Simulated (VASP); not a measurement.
Method: LDA (Ceperley-Alder, Perdew-Zunger), VASP's LDA PAW potentials (set 64) (plane waves; VASP).

The input files of a VASP run:

File POSCAR:
```
PtAl2
1.0
  0.0000000000   2.9286985382   2.9286985382
  2.9286985382   0.0000000000   2.9286985382
  2.9286985382   2.9286985382   0.0000000000
Al Pt
2 1
Cartesian
  1.4643492691   1.4643492691   1.4643492691
  4.3930478073   4.3930478073   4.3930478073
  0.0000000000   0.0000000000   0.0000000000
```

KPOINTS:
```
k-points along high-symmetry lines
15
Line-mode
Reciprocal
  0.000000   0.000000   0.000000 ! GAMMA
  0.500000   0.000000   0.500000 ! X

  0.500000   0.000000   0.500000 ! X
  0.625000   0.250000   0.625000 ! U

  0.375000   0.375000   0.750000 ! K
  0.000000   0.000000   0.000000 ! GAMMA

  0.000000   0.000000   0.000000 ! GAMMA
  0.500000   0.500000   0.500000 ! L

  0.500000   0.500000   0.500000 ! L
  0.500000   0.250000   0.750000 ! W

  0.500000   0.250000   0.750000 ! W
  0.500000   0.000000   0.500000 ! X
```

**INCAR**
```
ALGO  =  Normal
EDIFF  =  1E-7
ENCUT  =  520
ICHARG  =  11
ISMEAR  =  0
LASPH  =  .TRUE.
LCHARG  =  .FALSE.
LMAXMIX  =  6
LORBIT  =  11
LREAL  =  .FALSE.
LWAVE  =  .FALSE.
NELM  =  100
PREC  =  Accurate
SIGMA  =  0.05
SYSTEM  =  PtAl2
```

POTCAR, in this order: Al Pt (LDA.64 set). Program: vasp_std. Read from the step before: CHGCAR.

Output

OSZICAR:
```
       N       E                     dE             d eps       ncg     rms          rms(c)
DAV:   1     0.526208349994E+02    0.52621E+02   -0.68471E+03  2200   0.113E+03
DAV:   2    -0.173005752594E+02   -0.69921E+02   -0.62305E+02  2508   0.193E+02
DAV:   3    -0.190444196270E+02   -0.17438E+01   -0.17316E+01  2780   0.306E+01
DAV:   4    -0.190576850965E+02   -0.13265E-01   -0.13261E-01  2572   0.309E+00
DAV:   5    -0.190578869606E+02   -0.20186E-03   -0.20185E-03  2728   0.390E-01
DAV:   6    -0.190578913271E+02   -0.43665E-05   -0.43670E-05  2656   0.561E-02
DAV:   7    -0.190578914350E+02   -0.10791E-06   -0.10884E-06  2704   0.884E-03
DAV:   8    -0.190578914390E+02   -0.39722E-08   -0.24569E-08  2064   0.139E-03
   1 F= -.19057891E+02 E0= -.19057170E+02  d E =-.144235E-02
```

File OUTCAR:
```
 val. band max:        8.5101312393   @ k =   0.5000   0.4464   0.5536

 cond. band min:       8.5441560080   @ k =   0.2500   0.0000   0.2500



 k-point     1 :       0.0000    0.0000    0.0000
  band No.  band energies     occupation
      1      -2.3787      2.00000
      2       2.8072      2.00000
      3       2.8072      2.00000
      4       2.8072      2.00000
      5       4.2026      2.00000
      6       4.2026      2.00000
      7      11.0531      0.00000
      8      11.8764      0.00000
      9      11.8764      0.00000
     10      11.8764      0.00000
     11      13.5808      0.00000
     12      13.5808      0.00000

 k-point     2 :       0.0357    0.0000    0.0357
  band No.  band energies     occupation
      1      -2.3547      2.00000
      2       2.7917      2.00000
      3       2.8163      2.00000
      4       2.8163      2.00000
      5       4.1900      2.00000
      6       4.2086      2.00000
      7      11.0579      0.00000
      8      11.6611      0.00000
      9      11.6611      0.00000
     10      11.7574      0.00000
     11      13.6287      0.00000
     12      13.8006      0.00000

 k-point     3 :       0.0714    0.0000    0.0714
  band No.  band energies     occupation
      1      -2.2827      2.00000
      2       2.7463      2.00000
      3       2.8435      2.00000
      4       2.8435      2.00000
      5       4.1526      2.00000
      6       4.2263      2.00000
      7      11.0718      0.00000
      8      11.1965      0.00000
      9      11.1965      0.00000
     10      11.4243      0.00000
     11      13.7518      0.00000
     12      13.7624      0.00000

 k-point     4 :       0.1071    0.0000    0.1071
  band No.  band energies     occupation
      1      -2.1631      2.00000
      2       2.6748      2.00000
      3       2.8889      2.00000
      4       2.8889      2.00000
      5       4.0918      2.00000
      6       4.2551      2.00000
      7      10.6595      0.00000
...
```

The density is held fixed in this step, so its total energy and stress have no physical meaning. Unless said otherwise, spin-orbit coupling is left out, though it shifts the bands of the heavy elements here.

The compound is PtAl2 in the fluorite structure. It is a metal at this level: bands cross the Fermi level, and the "val. band max" and "cond. band min" printed above are not the edges of a gap. They are only the sampled levels next to the Fermi level that this step gets by filling the k-points of the path, as are the occupations. A metal's Fermi level should be taken from the self-consistent run on a uniform mesh. It was relaxed first.
